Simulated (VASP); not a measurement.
# LaMg (Pm-3m) in VASP: a series of runs

The runs below take LaMg through single point, with r2SCAN.

Everything below comes from runs of VASP 6.6.1. Logs are shortened: lines on timing, memory, paths and dates and some standing lists are left out, and cuts for length are marked.

### 1 The cell of the first run

Symmetry: Pm-3m, No. 221, cubic system. Conventional cell: a = 3.437 Å, b = 3.437 Å, c = 3.437 Å, α = 90.00°, β = 90.00°, γ = 90.00°. La (site symmetry m-3m) has 8 Mg at 2.98 Å and 6 La at 3.44 Å within 3.9 Å. Within 3.9 Å of Mg (site symmetry m-3m) lie 8 La at 2.98 Å and 6 Mg at 3.44 Å.

### 2 Single point, r2SCAN

The input, POSCAR:

```
LaMg
1.0
    3.4374345153      0.0000000000      0.0000000000
    0.0000000000      3.4374345153      0.0000000000
    0.0000000000      0.0000000000      3.4374345153
La Mg
1 1
Direct
    0.0000000000      0.0000000000      0.0000000000
    0.5000000000      0.5000000000      0.5000000000
```

The input, INCAR.step1:

```
PREC     = Accurate       # precision mode
ENCUT    = 520            # plane-wave cutoff, eV
ISMEAR   = -1             # smearing method
SIGMA    = 0.05           # smearing width, eV
LREAL    = False          # projectors in reciprocal space
LASPH    = True           # aspherical terms in the spheres
NELM     = 80             # most SCF steps
NBANDS   = 14             # bands
GGA      = PE             # functional
ALGO     = Normal         # electronic algorithm
EDIFF    = 1E-4           # SCF threshold, eV
LWAVE    = True           # write WAVECAR
LCHARG   = False          # write CHGCAR
```

The input, INCAR.step2:

```
PREC     = Accurate       # precision mode
ENCUT    = 520            # plane-wave cutoff, eV
EDIFF    = 1E-6           # SCF threshold, eV
ISMEAR   = -1             # smearing method
SIGMA    = 0.05           # smearing width, eV
LREAL    = False          # projectors in reciprocal space
LASPH    = True           # aspherical terms in the spheres
NELM     = 80             # most SCF steps
ALGO     = Normal         # electronic algorithm
ISIF     = 2              # what is computed and relaxed
LWAVE    = False          # write WAVECAR
LCHARG   = False          # write CHGCAR
METAGGA  = R2SCAN         # meta-GGA
LMIXTAU  = True         
NBANDS   = 14             # bands
ISTART   = 1
```

The input, KPOINTS:

```
regular mesh
0
Gamma
  6 6 6
```

Potentials or basis: VASP PAW PBE potentials, release 64 (La, Mg).

The run is started by

```bash
$ cat potpaw_PBE.64/La/POTCAR potpaw_PBE.64/Mg/POTCAR > POTCAR
$ cp INCAR.step1 INCAR
$ mpirun -np 1 vasp_std > vasp.out
$ cp INCAR.step2 INCAR
$ mpirun -np 1 vasp_std > vasp.out
```

OUTCAR:

```text
PREC = Accurate
   ENCUT = 520
   EDIFF = 1E-6
   ISMEAR = -1
   LREAL = False
   LASPH = True
   NELM = 80
   ISIF = 2
   METAGGA = R2SCAN
   ISTART = 1

 ion  position               nearest neighbor table
   1  0.000  0.000  0.000-   2 2.98   2 2.98   2 2.98   2 2.98   2 2.98   2 2.98   2 2.98   2 2.98

   2  0.500  0.500  0.500-   1 2.98   1 2.98   1 2.98   1 2.98   1 2.98   1 2.98   1 2.98   1 2.98

  LATTYP: Found a simple cubic cell.
 ALAT       =     3.4374345153

  Lattice vectors:

 A1 = (   3.4374345153,   0.0000000000,   0.0000000000)
 A2 = (   0.0000000000,   3.4374345153,   0.0000000000)
 A3 = (   0.0000000000,   0.0000000000,   3.4374345153)

Analysis of symmetry for initial positions (statically):
=====================================================================
 Subroutine PRICEL returns:
 Original cell was already a primitive cell.

 Routine SETGRP: Setting up the symmetry group for a
 simple cubic supercell.

 Subroutine GETGRP returns: Found 48 space group operations
 (whereof 48 operations were pure point group operations)
 out of a pool of 48 trial point group operations.

The static configuration has the point symmetry O_h .

Analysis of symmetry for dynamics (positions and initial velocities):
=====================================================================
 Subroutine PRICEL returns:
 Original cell was already a primitive cell.

 Routine SETGRP: Setting up the symmetry group for a
 simple cubic supercell.

 Subroutine GETGRP returns: Found 48 space group operations
 (whereof 48 operations were pure point group operations)
 out of a pool of 48 trial point group operations.

The dynamic configuration has the point symmetry O_h .

 Subroutine INISYM returns: Found 48 space group operations
 (whereof 48 operations are pure point group operations),
 and found     1 'primitive' translations

----------------------------------------------------------------------------------------

                                     Primitive cell

  volume of cell :      40.6166

  direct lattice vectors                    reciprocal lattice vectors
     3.437434515  0.000000000  0.000000000     0.290914633  0.000000000  0.000000000
     0.000000000  3.437434515  0.000000000     0.000000000  0.290914633  0.000000000
     0.000000000  0.000000000  3.437434515     0.000000000  0.000000000  0.290914633

  length of vectors
     3.437434515  3.437434515  3.437434515     0.290914633  0.290914633  0.290914633

  position of ions in fractional coordinates (direct lattice)
     0.000000000  0.000000000  0.000000000
     0.500000000  0.500000000  0.500000000

  ion indices of the primitive-cell ions
   primitive index   ion index
                 1           1
                 2           2

----------------------------------------------------------------------------------------

 KPOINTS: regular mesh

Automatic generation of k-mesh.
 Grid dimensions read from file:
 generate k-points for:    6    6    6

 Generating k-lattice:

  Cartesian coordinates                     Fractional coordinates (reciprocal lattice)
     0.048485772  0.000000000  0.000000000     0.166666667  0.000000000  0.000000000
     0.000000000  0.048485772  0.000000000     0.000000000  0.166666667  0.000000000
     0.000000000  0.000000000  0.048485772     0.000000000  0.000000000  0.166666667

  Length of vectors
     0.048485772  0.048485772  0.048485772

  Shift w.r.t. Gamma in fractional coordinates (k-lattice)
     0.000000000  0.000000000  0.000000000

 Subroutine IBZKPT returns following result:
 ===========================================

 Found     20 irreducible k-points:

 Following reciprocal coordinates:
            Coordinates               Weight
  0.000000  0.000000  0.000000      1.000000
  0.166667  0.000000  0.000000      6.000000
  0.333333  0.000000  0.000000      6.000000
  0.500000  0.000000  0.000000      3.000000
  0.166667  0.166667  0.000000     12.000000
  0.333333  0.166667  0.000000     24.000000
[... 12 lines left out ...]
  0.500000  0.500000  0.333333      6.000000
[... 49 lines left out ...]
      8      11.4848      0.00000
      9      11.4848      0.00000
     10      11.6808      0.00000
     11      11.9573      0.00000
     12      12.4425      0.00000
     13      12.4425      0.00000
     14      12.7492      0.00000

 k-point     4 :       0.5000    0.0000    0.0000
  band No.  band energies     occupation
      1     -23.8383      2.00000
      2      -8.5494      2.00000
      3      -6.5143      2.00000
      4      -6.5143      2.00000
      5       6.8992      2.00000
      6       8.5622      1.99997
      7       9.3097      0.04732
      8      11.0584      0.00000
      9      11.0584      0.00000
     10      11.1988      0.00000
     11      12.4053      0.00000
     12      12.4601      0.00000
     13      12.4601      0.00000
     14      12.7007      0.00000

 k-point     5 :       0.1667    0.1667    0.0000
  band No.  band energies     occupation
      1     -23.9477      2.00000
      2      -7.2211      2.00000
      3      -7.1281      2.00000
      4      -6.6144      2.00000
      5       5.2565      2.00000
      6       8.4902      1.99999
      7       8.9939      1.86110
      8      11.1321      0.00000
      9      12.1331      0.00000
     10      12.1429      0.00000
     11      12.2416      0.00000
[... 208 lines left out ...]
 k-point    18 :       0.5000    0.3333    0.3333
  band No.  band energies     occupation
      1     -23.5503      2.00000
      2      -8.0431      2.00000
      3      -7.6245      2.00000
      4      -7.5789      2.00000
      5       6.3623      2.00000
      6       7.1293      2.00000
      7       7.7239      2.00000
      8      11.5270      0.00000
      9      12.3114      0.00000
     10      12.3678      0.00000
     11      12.5446      0.00000
     12      12.9144      0.00000
     13      12.9200      0.00000
     14      13.0461      0.00000

 k-point    19 :       0.5000    0.5000    0.3333
  band No.  band energies     occupation
      1     -23.5012      2.00000
      2      -7.9609      2.00000
      3      -7.9609      2.00000
      4      -7.5301      2.00000
      5       6.0677      2.00000
      6       7.1715      2.00000
      7       7.1715      2.00000
      8      11.0600      0.00000
      9      12.4102      0.00000
     10      12.5708      0.00000
     11      12.5708      0.00000
     12      12.9479      0.00000
     13      12.9479      0.00000
     14      12.9980      0.00000

 k-point    20 :       0.5000    0.5000    0.5000
  band No.  band energies     occupation
      1     -23.4524      2.00000
      2      -7.8843      2.00000
      3      -7.8843      2.00000
      4      -7.8843      2.00000
      5       6.5367      2.00000
      6       6.5367      2.00000
      7       6.5367      2.00000
      8      10.4153      0.00000
      9      12.5958      0.00000
     10      12.5958      0.00000
     11      12.5958      0.00000
     12      12.9735      0.00000
     13      12.9735      0.00000
     14      12.9735      0.00000

------------------------ aborting loop because EDIFF is reached ----------------------------------------

  FORCE on cell =-STRESS in cart. coord.  units (eV):
  Direction    XX          YY          ZZ          XY          YZ          ZX
  --------------------------------------------------------------------------------------
  -------------------------------------------------------------------------------------
  Total        7.5840531      7.5840531      7.5840531     -0.0000000      0.0000000     -0.0000000
  in kB      299.1635277    299.1635277    299.1635277     -0.0000000      0.0000000     -0.0000000
  external PRESSURE =     299.1635277 kB  Pullay stress =       0.0000000 kB

 VOLUME and BASIS-vectors are now :
 -----------------------------------------------------------------------------
  energy-cutoff  :      520.00
  volume of cell :       40.62
      direct lattice vectors                 reciprocal lattice vectors
     3.437434515  0.000000000  0.000000000     0.290914633  0.000000000  0.000000000
     0.000000000  3.437434515  0.000000000     0.000000000  0.290914633  0.000000000
     0.000000000  0.000000000  3.437434515     0.000000000  0.000000000  0.290914633

 POSITION                                       TOTAL-FORCE (eV/Angst)
 -----------------------------------------------------------------------------------
      0.00000      0.00000      0.00000         0.000000      0.000000      0.000000
      1.71872      1.71872      1.71872         0.000000      0.000000      0.000000
 -----------------------------------------------------------------------------------
    total drift:                               -0.000000     -0.000000     -0.000000

  FREE ENERGIE OF THE ION-ELECTRON SYSTEM (eV)
  ---------------------------------------------------
  free  energy   TOTEN  =       -32.5695300665 eV

  energy  without entropy=      -32.5529933379  energy(sigma->0) =      -32.56126170
```

Run time: 31 s. Hardware: 1 thread of Intel Xeon 6975P-C (Granite Rapids), shared host; peak memory 0.18 GiB.

What came out:

```yaml
Free_energy: -32.5695 eV
Pressure: 29.9 GPa
```

Levels at points of the mesh, in eV from the Fermi level:
| k point | band 5 | band 6 | band 7 | band 8 | band 9 | band 10 |
| --- | --- | --- | --- | --- | --- | --- |
| (0.00, 0.00, 0.00) | -5.10 | -1.23 | -1.23 | 3.25 | 3.25 | 3.25 |
| (0.50, 0.00, 0.00) | -2.22 | -0.56 | 0.19 | 1.93 | 1.93 | 2.08 |
| (0.50, 0.50, 0.00) | -4.00 | 0.36 | 1.69 | 1.69 | 2.82 | 2.82 |
| (0.50, 0.50, 0.50) | -2.59 | -2.59 | -2.59 | 1.29 | 3.47 | 3.47 |

Caveat: the PAW data sets were made with another functional, which shifts forces and pressure a little; spin-orbit coupling is left out, which moves the levels of the heavy elements.

### 3 Single point, r2SCAN

This run uses another cell than the first one, of 22.52 Å³/atom, 1.109 times its volume.

The input, POSCAR:

```
LaMg
1.0
    3.5581099822      0.0000000000      0.0000000000
    0.0000000000      3.5581099822      0.0000000000
    0.0000000000      0.0000000000      3.5581099822
La Mg
1 1
Direct
    0.0000000000      0.0000000000      0.0000000000
    0.5000000000      0.5000000000      0.5000000000
```

The input, INCAR.step1:

```
SYSTEM = LaMg
  PREC = Accurate
  ENCUT = 520
  ISMEAR = -1
  SIGMA = 0.05
  LREAL = .False.
  LASPH = .True.
  NELM = 100
  NBANDS = 14
  GGA = PE
  ALGO = Normal
  EDIFF = 1E-4
  LWAVE = .True.
  LCHARG = .False.
```

The input, INCAR.step2:

```
SYSTEM = LaMg
  PREC = Accurate
  ENCUT = 520
  EDIFF = 1E-7
  ISMEAR = -1
  SIGMA = 0.05
  LREAL = .False.
  LASPH = .True.
  NELM = 100
  ALGO = Normal
  ISIF = 2
  LWAVE = .False.
  LCHARG = .True.
  METAGGA = R2SCAN
  LMIXTAU = .True.
  LELF = .True.
  LVHAR = .True.
  NBANDS = 14
  ISTART = 1
```

The input, KPOINTS:

```
Automatic mesh
0
Gamma
  6 6 6
  0 0 0
```

Potentials or basis: VASP PAW PBE potentials, release 64 (La, Mg).

The run is started by

```bash
$ cat potpaw_PBE.64/La/POTCAR potpaw_PBE.64/Mg/POTCAR > POTCAR
$ cp INCAR.step1 INCAR
$ mpirun -np 1 vasp_std > vasp.out
$ cp INCAR.step2 INCAR
$ mpirun -np 1 vasp_std > vasp.out
```

It took 34 s on 1 thread of Intel Xeon 6975P-C (Granite Rapids), shared host; peak memory 0.18 GiB.

Results (log left out):

| Item | Value |
| --- | --- |
| Free energy | -33.2545 eV |
| Pressure | 19.9 GPa |

Levels at points of the mesh, in eV from the Fermi level:
```csv
k point,band 5,band 6,band 7,band 8,band 9,band 10
"(0.00, 0.00, 0.00)",-5.18,-0.98,-0.98,2.94,2.94,2.94
"(0.50, 0.00, 0.00)",-2.31,-1.09,0.28,1.81,1.81,2.07
"(0.50, 0.50, 0.00)",-3.70,0.27,1.41,1.41,2.68,2.68
"(0.50, 0.50, 0.50)",-2.31,-2.31,-2.31,1.13,3.16,3.16
```

Caveat: the PAW data sets were made with another functional, which shifts forces and pressure a little; spin-orbit coupling is left out, which moves the levels of the heavy elements.

### 4 Single point, r2SCAN

This run uses another cell than the first one, of 25.72 Å³/atom, 1.266 times its volume.

The input, POSCAR:

```
LaMg
1.0
    3.7188511428      0.0000000000      0.0000000000
    0.0000000000      3.7188511428      0.0000000000
    0.0000000000      0.0000000000      3.7188511428
La Mg
1 1
Direct
    0.0000000000      0.0000000000      0.0000000000
    0.5000000000      0.5000000000      0.5000000000
```

The input, INCAR.step1:

```
SYSTEM = LaMg
ALGO     = Normal         ! electronic algorithm
EDIFF    = 1E-4           ! SCF threshold, eV
ENCUT    = 520            ! plane-wave cutoff, eV
GGA      = PE             ! functional
ISMEAR   = -1             ! smearing method
LASPH    = .TRUE.         ! aspherical terms in the spheres
LCHARG   = .FALSE.        ! write CHGCAR
LREAL    = .FALSE.        ! projectors in reciprocal space
LWAVE    = .TRUE.         ! write WAVECAR
NBANDS   = 14             ! bands
NELM     = 60             ! most SCF steps
PREC     = Accurate       ! precision mode
SIGMA    = 0.05           ! smearing width, eV
```

The input, INCAR.step2:

```
SYSTEM = LaMg
ALGO     = Normal         ! electronic algorithm
EDIFF    = 1E-7           ! SCF threshold, eV
ENCUT    = 520            ! plane-wave cutoff, eV
ISIF     = 2              ! what is computed and relaxed
ISMEAR   = -1             ! smearing method
ISTART   = 1            
LASPH    = .TRUE.         ! aspherical terms in the spheres
LCHARG   = .FALSE.        ! write CHGCAR
LMIXTAU  = .TRUE.       
LREAL    = .FALSE.        ! projectors in reciprocal space
LWAVE    = .FALSE.        ! write WAVECAR
METAGGA  = R2SCAN         ! meta-GGA
NBANDS   = 14             ! bands
NELM     = 60             ! most SCF steps
PREC     = Accurate       ! precision mode
SIGMA    = 0.05           ! smearing width, eV
```

The input, KPOINTS:

```
k-points
0
G
  6 6 6
  0 0 0
```

The run is started by

```bash
$ cat potpaw_PBE.64/La/POTCAR potpaw_PBE.64/Mg/POTCAR > POTCAR
$ cp INCAR.step1 INCAR
$ mpirun -np 1 vasp_std > vasp.out
$ cp INCAR.step2 INCAR
$ mpirun -np 1 vasp_std > vasp.out
```

Run time: 46 s. Hardware: 1 thread of Intel Xeon 6975P-C (Granite Rapids), shared host; peak memory 0.19 GiB.

Results (log left out):

```yaml
Free_energy: -33.8317 eV
Pressure: 9.9 GPa
```

Levels at points of the mesh, in eV from the Fermi level:
| k point | band 5 | band 6 | band 7 | band 8 | band 9 | band 10 |
| --- | --- | --- | --- | --- | --- | --- |
| (0.00, 0.00, 0.00) | -5.18 | -0.74 | -0.74 | 2.55 | 2.55 | 2.55 |
| (0.50, 0.00, 0.00) | -2.37 | -1.64 | 0.34 | 1.64 | 1.64 | 1.97 |
| (0.50, 0.50, 0.00) | -3.37 | 0.15 | 1.02 | 1.02 | 2.46 | 2.46 |
| (0.50, 0.50, 0.50) | -2.01 | -2.01 | -2.01 | 0.89 | 2.73 | 2.73 |

Caveat: the PAW data sets were made with another functional, which shifts forces and pressure a little; spin-orbit coupling is left out, which moves the levels of the heavy elements.

### 5 Single point, r2SCAN

This run uses another cell than the first one, of 31.74 Å³/atom, 1.563 times its volume.

The input, POSCAR:

```
LaMg
1.0
    3.9891984556      0.0000000000      0.0000000000
    0.0000000000      3.9891984556      0.0000000000
    0.0000000000      0.0000000000      3.9891984556
La Mg
1 1
Direct
    0.0000000000      0.0000000000      0.0000000000
    0.5000000000      0.5000000000      0.5000000000
```

The input, INCAR.step1:

```
PREC = Accurate ; ENCUT = 520
ISMEAR = -1 ; SIGMA = 0.05
LREAL = False ; LASPH = True
NELM = 60 ; NBANDS = 14
GGA = PE ; ALGO = Normal
EDIFF = 1E-4 ; LWAVE = True
LCHARG = False
```

The input, INCAR.step2:

```
PREC = Accurate ; ENCUT = 520
EDIFF = 1E-6 ; ISMEAR = -1
SIGMA = 0.05 ; LREAL = False
LASPH = True ; NELM = 60
ALGO = Normal ; ISIF = 2
LWAVE = False ; LCHARG = False
METAGGA = R2SCAN ; LMIXTAU = True
NBANDS = 14 ; ISTART = 1
```

The input, KPOINTS:

```
Automatic mesh
0
Gamma
  6 6 6
```

The run is started by

```bash
$ cat potpaw_PBE.64/La/POTCAR potpaw_PBE.64/Mg/POTCAR > POTCAR
$ cp INCAR.step1 INCAR
$ mpirun -np 1 vasp_std > vasp.out
$ cp INCAR.step2 INCAR
$ mpirun -np 1 vasp_std > vasp.out
```

Run time: 51 s. Hardware: 1 thread of Intel Xeon 6975P-C (Granite Rapids), shared host; peak memory 0.19 GiB.

It converged, with:

```
Free energy : -34.1530 eV
Pressure    : -0.1 GPa
```

Levels at points of the mesh, in eV from the Fermi level:
```csv
k point,band 3,band 4,band 5,band 6,band 7,band 8,band 9,band 10,band 11,band 12
"(0.00, 0.00, 0.00)",-17.20,-17.20,-4.99,-0.46,-0.46,1.94,1.94,1.94,2.05,2.05
"(0.50, 0.00, 0.00)",-17.16,-17.16,-2.35,-2.19,0.38,1.39,1.39,1.65,1.96,2.06
"(0.50, 0.50, 0.00)",-17.61,-17.11,-2.93,0.01,0.49,0.49,1.97,2.01,2.01,2.12
"(0.50, 0.50, 0.50)",-17.54,-17.54,-1.60,-1.60,-1.60,0.51,2.06,2.06,2.06,2.27
```

Caveat: the PAW data sets were made with another functional, which shifts forces and pressure a little; spin-orbit coupling is left out, which moves the levels of the heavy elements.

### 6 Overview

| cell | gap on the mesh (eV) | pressure (GPa) |
| --- | --- | --- |
| a = 3.437 Å, 2 atoms | none | 29.9 |
| a = 3.558 Å, 2 atoms | none | 19.9 |
| a = 3.719 Å, 2 atoms | none | 9.9 |
| a = 3.989 Å, 2 atoms | none | -0.1 |

Alike in all rows: task single point; level r2SCAN; potentials or basis VASP PAW PBE potentials, release 64 (La, Mg); no spin polarisation; k mesh 6 × 6 × 6; cutoff (eV) 520; smearing fermi-dirac 0.05 eV.

Caveats: the PAW data sets were made with another functional, which shifts forces and pressure a little; spin-orbit coupling is left out, which moves the levels of the heavy elements.

Total energies depend on the potentials used, so only differences within one code and one set of settings carry meaning.
